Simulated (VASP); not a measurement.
# Y2AsN (P4/mmm) in VASP: notebook

One crystal, Y2AsN, is run at these levels: HSE06, r2SCAN; tasks: single point.

Program: VASP 6.6.1. These are calculated values, not measurements. Logs are shortened: lines on timing, memory, paths and dates and some standing lists are left out, and cuts for length are marked.

## (1) The crystal as given

Symmetry: P4/mmm, No. 123, tetragonal system. The conventional cell has a = 3.835 Å, b = 3.835 Å, c = 5.448 Å, α = 90.00°, β = 90.00°, γ = 90.00°. Around N (site symmetry 4/mmm) lie 6 Y at 2.71 to 2.72 Å. Around Y (site symmetry 4/mmm) lie 4 As at 2.71 Å and 2 N at 2.72 Å. Y (site symmetry 4/mmm) has 4 N at 2.71 Å and 2 As at 2.72 Å as nearest neighbours. As (site symmetry 4/mmm) has 6 Y at 2.71 to 2.72 Å as nearest neighbours.

The cell was built by a generator and needn't be a form met in nature.

## (2) Single point, HSE06

File POSCAR:

```
Y2AsN
1.0
    3.8346828580      0.0000000000      0.0000000000
    0.0000000000      3.8346828580      0.0000000000
    0.0000000000      0.0000000000      5.4480788506
N Y As
1 2 1
Direct
    0.0000000000      0.0000000000      0.0000000000
    0.0000000000      0.0000000000      0.5000000000
    0.5000000000      0.5000000000      0.0000000000
    0.5000000000      0.5000000000      0.5000000000
```

File INCAR.step1:

```
PREC = Accurate
ENCUT = 520
EDIFF = 1E-5
ISMEAR = -1
SIGMA = 0.02
LREAL = F
LASPH = T
NELM = 100
ALGO = Normal
ISIF = 2
LWAVE = T
NBANDS = 24
GGA = PE
```

File INCAR.step2:

```
PREC = Accurate
ENCUT = 520
EDIFF = 1E-6
ISMEAR = -1
SIGMA = 0.02
LREAL = F
LASPH = T
NELM = 100
ALGO = Normal
ISIF = 2
LWAVE = F
LCHARG = T
GGA = PE
LHFCALC = T
HFSCREEN = 0.2079
PRECFOCK = Normal
LELF = T
LVHAR = T
NBANDS = 24
ISTART = 1
```

File KPOINTS:

```
Automatic mesh
0
Gamma
  4 4 2
```

Potentials or basis: VASP PAW PBE potentials, release 64 (N, Y_sv, As).

On the command line:

```bash
$ cat potpaw_PBE.64/N/POTCAR potpaw_PBE.64/Y_sv/POTCAR potpaw_PBE.64/As/POTCAR > POTCAR
$ cp INCAR.step1 INCAR
$ mpirun -np 1 vasp_std > vasp.out
$ cp INCAR.step2 INCAR
$ mpirun -np 1 vasp_std > vasp.out
```

OUTCAR:

```text
PREC = Accurate
   ENCUT = 520
   EDIFF = 1E-6
   ISMEAR = -1
   LREAL = F
   LASPH = T
   NELM = 100
   ISIF = 2
   GGA = PE
   LHFCALC = T
   HFSCREEN = 0.2079
   PRECFOCK = Normal
   ISTART = 1

 ion  position               nearest neighbor table
   1  0.000  0.000  0.000-   3 2.71   3 2.71   3 2.71   3 2.71   2 2.72   2 2.72
   2  0.000  0.000  0.500-   4 2.71   4 2.71   4 2.71   4 2.71   1 2.72   1 2.72   3 3.84   3 3.84
                             3 3.84   3 3.84   3 3.84   3 3.84   3 3.84   3 3.84
   3  0.500  0.500  0.000-   1 2.71   1 2.71   1 2.71   1 2.71   4 2.72   4 2.72   2 3.84   2 3.84
                             2 3.84   2 3.84   2 3.84   2 3.84   2 3.84   2 3.84
   4  0.500  0.500  0.500-   2 2.71   2 2.71   2 2.71   2 2.71   3 2.72   3 2.72

  LATTYP: Found a simple tetragonal cell.
 ALAT       =     3.8346828580
 C/A-ratio  =     1.4207377904

  Lattice vectors:

 A1 = (   3.8346828580,   0.0000000000,   0.0000000000)
 A2 = (   0.0000000000,   3.8346828580,   0.0000000000)
 A3 = (   0.0000000000,   0.0000000000,   5.4480788506)

Analysis of symmetry for initial positions (statically):
=====================================================================
 Subroutine PRICEL returns:
 Original cell was already a primitive cell.

 Routine SETGRP: Setting up the symmetry group for a
 simple tetragonal supercell.

 Subroutine GETGRP returns: Found 16 space group operations
 (whereof 16 operations were pure point group operations)
 out of a pool of 16 trial point group operations.

The static configuration has the point symmetry D_4h.

Analysis of symmetry for dynamics (positions and initial velocities):
=====================================================================
 Subroutine PRICEL returns:
 Original cell was already a primitive cell.

 Routine SETGRP: Setting up the symmetry group for a
 simple tetragonal supercell.

 Subroutine GETGRP returns: Found 16 space group operations
 (whereof 16 operations were pure point group operations)
 out of a pool of 16 trial point group operations.

The dynamic configuration has the point symmetry D_4h.

 Subroutine INISYM returns: Found 16 space group operations
 (whereof 16 operations are pure point group operations),
 and found     1 'primitive' translations

[... 90 lines left out ...]
   NFREE  =      0    steps in history (QN), initial steepest desc. (CG)
   ISIF   =      2    stress and relaxation
   ISYM   =      3    0-nonsym 1-usesym 2-fastsym
   POTIM  = 0.5000    time-step for ionic-motion
   TEBEG  =    0.0;   TEEND  =   0.0 temperature during run
   PSTRESS=    0.0 pullay stress
   NELECT =      32.0000    total number of electrons
   NUPDOWN=      -1.0000    fix difference up-down
   EMIN   =  10.00;   EMAX   =-10.00  energy-range for DOS
   EFERMI =   0.00;   METHOD = LEGACY
   ISMEAR =    -1;   SIGMA  =   0.02  broadening in eV -4-tet -1-fermi 0-gaus
   EFERMI_NEDOS =   21; number of points for ismear=-14 and -15
   IALGO  =     38    algorithm
   IMIX   =      1    mixing-type and parameters
     AMIX     =   0.40;   BMIX     =  1.00
     AMIX_MAG =   1.60;   BMIX_MAG =  1.00
  volume/ion in A,a.u.               =      20.03       135.16
  Fermi-wavevector in a.u.,A,eV,Ry     =   1.205658  2.278363 19.777575  1.453611
  Thomas-Fermi vector in A             =   2.341348
   LORBIT       =      0    0 simple, 1 ext, 2 COOP (PROOUT), +10 PAW based schemes
   GGA     = PE    functional components
   LHFCALC =     T    Hartree Fock is set to
   PRECFOCK=normal    Normal, Fast or Accurate (Low or Medium for compatibility)
   ENCUT4O =  -1.0   cutoff for four orbital integrals eV
   NKREDX  =     1    reduce k-point grid by
   NKREDY  =     1    reduce k-point grid by
   NKREDZ  =     1    reduce k-point grid by
   AEXX    =    0.2500 exact exchange contribution
   HFSCREEN=    0.2079 screening length (either q_TF or 0.3 A-1)
   HFSCREENC=   0.2079 screening length for correlation (either q_TF or 0.3 A-1)
   ENCUTFOCK=  -1.0 apply spherical cutoff to Coloumb kernel
   IVDW    =     0    specifies the selected vdW correction
   LEPSILON=     F    determine dielectric tensor
   LRPA    =     F    only Hartree local field effects (RPA)
 non-spin polarized calculation
  energy-cutoff  :      520.00
  volume of cell :       80.11
 maximum number of plane-waves:      2196
 NGX is ok and might be reduce to    30
  NGX = 24; NGY = 24; NGZ = 32

 number of electron      32.0000000 magnetization

 Free energy of the ion-electron system (eV)
  ---------------------------------------------------
  ext. energy  EPLUGINS =         0.00000000
  ---------------------------------------------------
  free energy    TOTEN  =       -35.61301398 eV

  energy without entropy =      -35.61122601  energy(sigma->0) =      -35.61211999

 E-fermi :   3.8491     XC(G=0):  -8.5746

 val. band max:        3.8490247988   @ k =   0.5000   0.5000   0.0000
 cond. band min:       4.0254091755   @ k =   0.0000   0.0000   0.0000
 fundamental gap:      0.1763843767
 Fermi energy:         3.8490578940

 k-point     1 :       0.0000    0.0000    0.0000
  band No.  band energies     occupation
      1     -41.5161      2.00000
      2     -41.2430      2.00000
      3     -20.4307      2.00000
      4     -20.0548      2.00000
      5     -20.0547      2.00000
      6     -19.9176      2.00000
[... 313 lines left out ...]
     23      10.1254      0.00000
     24      10.5206      0.00000

------------------------ aborting loop because EDIFF is reached ----------------------------------------

  FORCE on cell =-STRESS in cart. coord.  units (eV):
  Direction    XX          YY          ZZ          XY          YZ          ZX
  --------------------------------------------------------------------------------------
  -------------------------------------------------------------------------------------
  Total       -0.8112811     -0.8112811      0.3074145      0.0000000      0.0000000      0.0000000
  in kB      -16.2248115    -16.2248115      6.1479834      0.0000000      0.0000000      0.0000000
  external PRESSURE =      -8.7672132 kB  Pullay stress =       0.0000000 kB

 VOLUME and BASIS-vectors are now :
 -----------------------------------------------------------------------------
  energy-cutoff  :      520.00
  volume of cell :       80.11
      direct lattice vectors                 reciprocal lattice vectors
     3.834682858  0.000000000  0.000000000     0.260777758  0.000000000  0.000000000
     0.000000000  3.834682858  0.000000000     0.000000000  0.260777758  0.000000000
     0.000000000  0.000000000  5.448078851     0.000000000  0.000000000  0.183550941

 POSITION                                       TOTAL-FORCE (eV/Angst)
 -----------------------------------------------------------------------------------
      0.00000      0.00000      0.00000         0.000000      0.000000      0.000000
      0.00000      0.00000      2.72404         0.000000      0.000000      0.000000
      1.91734      1.91734      0.00000         0.000000      0.000000      0.000000
      1.91734      1.91734      2.72404         0.000000      0.000000      0.000000
 -----------------------------------------------------------------------------------
    total drift:                                0.000004     -0.000010      0.000000

  FREE ENERGIE OF THE ION-ELECTRON SYSTEM (eV)
  ---------------------------------------------------
  free  energy   TOTEN  =       -35.6130139760 eV

  energy  without entropy=      -35.6112260125  energy(sigma->0) =      -35.61211999
```

OUTCAR.step1:

```text
PREC = Accurate
   ENCUT = 520
   EDIFF = 1E-5
   ISMEAR = -1
   LREAL = F
   LASPH = T
[... 540 lines left out ...]
      0.00000      0.00000      0.00000         0.000000      0.000000      0.000000
      0.00000      0.00000      2.72404         0.000000      0.000000      0.000000
      1.91734      1.91734      0.00000         0.000000      0.000000      0.000000
      1.91734      1.91734      2.72404         0.000000      0.000000      0.000000
 -----------------------------------------------------------------------------------
    total drift:                                0.000000      0.000000      0.000000

  FREE ENERGIE OF THE ION-ELECTRON SYSTEM (eV)
  ---------------------------------------------------
  free  energy   TOTEN  =       -30.5011258654 eV

  energy  without entropy=      -30.5010604130  energy(sigma->0) =      -30.50109314
```

It took 15 min on 1 thread of Intel Xeon Platinum 8488C (Sapphire Rapids), shared host; peak memory 0.34 GiB.

Results:

* Free energy: -35.6130 eV
* Pressure: -0.9 GPa
* Band gap on the k mesh: none (metal or under the smearing width)

Stress tensor (GPa, compression positive):
```
-1.62  0.00  0.00
 0.00 -1.62  0.00
 0.00  0.00  0.61
```

Levels at points of the mesh, in eV from the Fermi level:
```csv
k point,band 12,band 13,band 14,band 15,band 16,band 17,band 18,band 19,band 20,band 21
"(0.00, 0.00, 0.00)",-0.98,-0.98,-0.25,-0.10,0.18,0.18,2.49,2.49,2.78,3.23
"(0.50, 0.00, 0.00)",-3.23,-2.67,-2.51,-2.04,-1.97,3.45,4.03,4.51,4.94,5.05
"(0.50, 0.50, 0.00)",-3.01,-1.01,-0.99,-0.99,-0.94,0.00,0.00,4.36,4.91,5.48
"(0.00, 0.00, 0.50)",-2.60,-0.96,-0.96,-0.67,-0.67,0.20,1.86,3.44,3.92,4.71
"(0.50, 0.00, 0.50)",-4.80,-2.89,-2.46,-2.25,-2.12,4.21,5.02,5.18,5.30,5.37
"(0.50, 0.50, 0.50)",-2.95,-2.95,-2.28,-2.28,-2.18,3.01,3.01,4.35,4.35,5.46
```

Caveat: the k mesh is coarse (spacing up to 0.58 Å⁻¹), so the values aren't converged, least of all with exact exchange; the PAW data sets were made with another functional, which shifts forces and pressure a little.

## (3) Single point, r2SCAN

POSCAR is that of step 2.

File INCAR.step1:

```
PREC     = Accurate       # precision mode
ENCUT    = 520            # plane-wave cutoff, eV
ISMEAR   = -1             # smearing method
SIGMA    = 0.02           # smearing width, eV
LREAL    = False          # projectors in reciprocal space
LASPH    = True           # aspherical terms in the spheres
NELM     = 100            # most SCF steps
NBANDS   = 24             # bands
GGA      = PE             # functional
ALGO     = Normal         # electronic algorithm
EDIFF    = 1E-4           # SCF threshold, eV
LWAVE    = True           # write WAVECAR
LCHARG   = False          # write CHGCAR
```

File INCAR.step2:

```
PREC     = Accurate       # precision mode
ENCUT    = 520            # plane-wave cutoff, eV
EDIFF    = 1E-7           # SCF threshold, eV
ISMEAR   = -1             # smearing method
SIGMA    = 0.02           # smearing width, eV
LREAL    = False          # projectors in reciprocal space
LASPH    = True           # aspherical terms in the spheres
NELM     = 100            # most SCF steps
ALGO     = Normal         # electronic algorithm
ISIF     = 2              # what is computed and relaxed
LWAVE    = False          # write WAVECAR
LCHARG   = False          # write CHGCAR
METAGGA  = R2SCAN         # meta-GGA
LMIXTAU  = True         
NBANDS   = 24             # bands
ISTART   = 1
```

File KPOINTS:

```
Automatic mesh
0
Gamma
  4 4 4
```

Potentials or basis: VASP PAW PBE potentials, release 64 (N, Y_sv, As).

On the command line:

```bash
$ cat potpaw_PBE.64/N/POTCAR potpaw_PBE.64/Y_sv/POTCAR potpaw_PBE.64/As/POTCAR > POTCAR
$ cp INCAR.step1 INCAR
$ mpirun -np 1 vasp_std > vasp.out
$ cp INCAR.step2 INCAR
$ mpirun -np 1 vasp_std > vasp.out
```

OUTCAR:

```text
PREC = Accurate
   ENCUT = 520
   EDIFF = 1E-7
   ISMEAR = -1
   LREAL = False
   LASPH = True
   NELM = 100
   ISIF = 2
   METAGGA = R2SCAN
   ISTART = 1

 ion  position               nearest neighbor table
   1  0.000  0.000  0.000-   3 2.71   3 2.71   3 2.71   3 2.71   2 2.72   2 2.72
   2  0.000  0.000  0.500-   4 2.71   4 2.71   4 2.71   4 2.71   1 2.72   1 2.72   3 3.84   3 3.84
                             3 3.84   3 3.84   3 3.84   3 3.84   3 3.84   3 3.84
   3  0.500  0.500  0.000-   1 2.71   1 2.71   1 2.71   1 2.71   4 2.72   4 2.72   2 3.84   2 3.84
                             2 3.84   2 3.84   2 3.84   2 3.84   2 3.84   2 3.84
   4  0.500  0.500  0.500-   2 2.71   2 2.71   2 2.71   2 2.71   3 2.72   3 2.72

  LATTYP: Found a simple tetragonal cell.
 ALAT       =     3.8346828580
 C/A-ratio  =     1.4207377904

  Lattice vectors:

 A1 = (   3.8346828580,   0.0000000000,   0.0000000000)
 A2 = (   0.0000000000,   3.8346828580,   0.0000000000)
 A3 = (   0.0000000000,   0.0000000000,   5.4480788506)

Analysis of symmetry for initial positions (statically):
=====================================================================
 Subroutine PRICEL returns:
 Original cell was already a primitive cell.

 Routine SETGRP: Setting up the symmetry group for a
 simple tetragonal supercell.

 Subroutine GETGRP returns: Found 16 space group operations
 (whereof 16 operations were pure point group operations)
 out of a pool of 16 trial point group operations.

The static configuration has the point symmetry D_4h.

Analysis of symmetry for dynamics (positions and initial velocities):
=====================================================================
 Subroutine PRICEL returns:
 Original cell was already a primitive cell.

 Routine SETGRP: Setting up the symmetry group for a
 simple tetragonal supercell.

 Subroutine GETGRP returns: Found 16 space group operations
[... 117 lines left out ...]
   IALGO  =     38    algorithm
   IMIX   =      4    mixing-type and parameters
     AMIX     =   0.40;   BMIX     =  1.00
     AMIX_MAG =   1.60;   BMIX_MAG =  1.00
  volume/ion in A,a.u.               =      20.03       135.16
  Fermi-wavevector in a.u.,A,eV,Ry     =   1.205658  2.278363 19.777575  1.453611
  Thomas-Fermi vector in A             =   2.341348
   LORBIT       =      0    0 simple, 1 ext, 2 COOP (PROOUT), +10 PAW based schemes
   METAGGA = R2SCAN    functional components
   LHFCALC =     F    Hartree Fock is set to
   AEXX    =    0.0000 exact exchange contribution
   IVDW    =     0    specifies the selected vdW correction
   LEPSILON=     F    determine dielectric tensor
   LRPA    =     F    only Hartree local field effects (RPA)
 non-spin polarized calculation
  energy-cutoff  :      520.00
  volume of cell :       80.11
 maximum number of plane-waves:      2196
 NGX is ok and might be reduce to    30
   NGX = 15   NGY = 15   NGZ = 21

 number of electron      32.0000000 magnetization

 Free energy of the ion-electron system (eV)
  ---------------------------------------------------
  ext. energy  EPLUGINS =         0.00000000
  ---------------------------------------------------
  free energy    TOTEN  =       -70.13153470 eV

  energy without entropy =      -70.12984831  energy(sigma->0) =      -70.13069151

 E-fermi :   3.8910     XC(G=0): -10.8871

 val. band max:        3.8785308355   @ k =   0.0000   0.0000   0.2500
 cond. band min:       3.9028215587   @ k =   0.5000   0.5000   0.0000
 fundamental gap:      0.0242907231
 Fermi energy:         3.8909619783

 k-point     1 :       0.0000    0.0000    0.0000
  band No.  band energies     occupation
      1     -39.6395      2.00000
      2     -39.3524      2.00000
      3     -19.1991      2.00000
      4     -18.8639      2.00000
      5     -18.8639      2.00000
      6     -18.7274      2.00000
[... 475 lines left out ...]
     23       9.7630      0.00000
     24      10.0065      0.00000

------------------------ aborting loop because EDIFF is reached ----------------------------------------

  FORCE on cell =-STRESS in cart. coord.  units (eV):
  Direction    XX          YY          ZZ          XY          YZ          ZX
  --------------------------------------------------------------------------------------
  -------------------------------------------------------------------------------------
  Total        0.1435500      0.1435500     -0.1691290      0.0000000     -0.0000000      0.0000000
  in kB        2.8708575      2.8708575     -3.3824118      0.0000000     -0.0000000      0.0000000
  external PRESSURE =       0.7864344 kB  Pullay stress =       0.0000000 kB

 VOLUME and BASIS-vectors are now :
 -----------------------------------------------------------------------------
  energy-cutoff  :      520.00
  volume of cell :       80.11
      direct lattice vectors                 reciprocal lattice vectors
     3.834682858  0.000000000  0.000000000     0.260777758  0.000000000  0.000000000
     0.000000000  3.834682858  0.000000000     0.000000000  0.260777758  0.000000000
     0.000000000  0.000000000  5.448078851     0.000000000  0.000000000  0.183550941

 POSITION                                       TOTAL-FORCE (eV/Angst)
 -----------------------------------------------------------------------------------
      0.00000      0.00000      0.00000         0.000000      0.000000      0.000000
      0.00000      0.00000      2.72404         0.000000      0.000000      0.000000
      1.91734      1.91734      0.00000         0.000000      0.000000      0.000000
      1.91734      1.91734      2.72404         0.000000      0.000000      0.000000
 -----------------------------------------------------------------------------------
    total drift:                                0.000000      0.000000      0.000000

  FREE ENERGIE OF THE ION-ELECTRON SYSTEM (eV)
  ---------------------------------------------------
  free  energy   TOTEN  =       -70.1315347020 eV

  energy  without entropy=      -70.1298483133  energy(sigma->0) =      -70.13069151
```

OSZICAR.step1:

```text
N       E                     dE             d eps       ncg     rms          rms(c)
DAV:   1     0.143037180849E+03    0.14304E+03   -0.15358E+04   864   0.127E+03
DAV:   2    -0.221453327472E+02   -0.16518E+03   -0.15493E+03  1064   0.285E+02
DAV:   3    -0.345641879098E+02   -0.12419E+02   -0.12253E+02  1440   0.576E+01
DAV:   4    -0.352168302679E+02   -0.65264E+00   -0.65223E+00  1168   0.119E+01
DAV:   5    -0.352303940757E+02   -0.13564E-01   -0.13563E-01  1288   0.156E+00    0.416E+01
DAV:   6    -0.315353065020E+02    0.36951E+01   -0.22464E+01  1056   0.212E+01    0.333E+01
DAV:   7    -0.308204690174E+02    0.71484E+00   -0.55055E+00  1088   0.968E+00    0.218E+01
DAV:   8    -0.306761875426E+02    0.14428E+00   -0.19008E+00  1184   0.641E+00    0.251E+00
DAV:   9    -0.306308936097E+02    0.45294E-01   -0.28559E-01  1096   0.271E+00    0.156E+00
DAV:  10    -0.306319624177E+02   -0.10688E-02   -0.27507E-02  1128   0.988E-01    0.905E-01
DAV:  11    -0.306313008703E+02    0.66155E-03   -0.39842E-03  1080   0.299E-01    0.239E-01
DAV:  12    -0.306313194797E+02   -0.18609E-04   -0.50336E-04  1152   0.135E-01
   1 F= -.30631319E+02 E0= -.30630366E+02  d E =-.190623E-02
```

Run time: 2 min. Hardware: 1 thread of Intel Xeon Platinum 8488C (Sapphire Rapids), shared host; peak memory 0.22 GiB.

What came out:

```
Free energy            : -70.1315 eV
Pressure               : 0.1 GPa
Band gap on the k mesh : none (metal or under the smearing width)
```

Stress tensor (GPa, compression positive):
```
 0.29  0.00  0.00
 0.00  0.29  0.00
 0.00  0.00 -0.34
```

Caveat: the k mesh is coarse (spacing up to 0.41 Å⁻¹), so the values aren't converged; the PAW data sets were made with another functional, which shifts forces and pressure a little.
